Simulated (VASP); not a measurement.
A 63-atom supercell of Si (diamond) holds N on the Si site with a neighbouring Si vacancy in charge state +0. It is relaxed twice with PBE, with the total moment held at 1 and at 3 μB, and each relaxed structure then gets a single-point HSE06 energy. These are HSE06 screened hybrid, VASP's PBE PAW potentials (set 64) (plane waves; VASP) values and carry that method's errors. Numerical set-up: PREC = Normal, LREAL = Auto, ISYM = 0, EDIFF = 1E-5, 400 eV cut-off, 1×1×1 Γ-centred mesh, Gaussian smearing of 0.050 eV, potentials Si N.

The supercell is sampled at Γ alone, which is coarse: total energies, pressure and levels can be off, energies of defects by several tenths of an eV.

Question: Which spin state lies lower, and by how much?

Answer: The state with 1 μB lies lower, by 0.63 eV.

The cell is a supercell with a defect, built from Si (diamond). The cell's shape and the atoms' positions come from PBE; they are not relaxed further with HSE06.
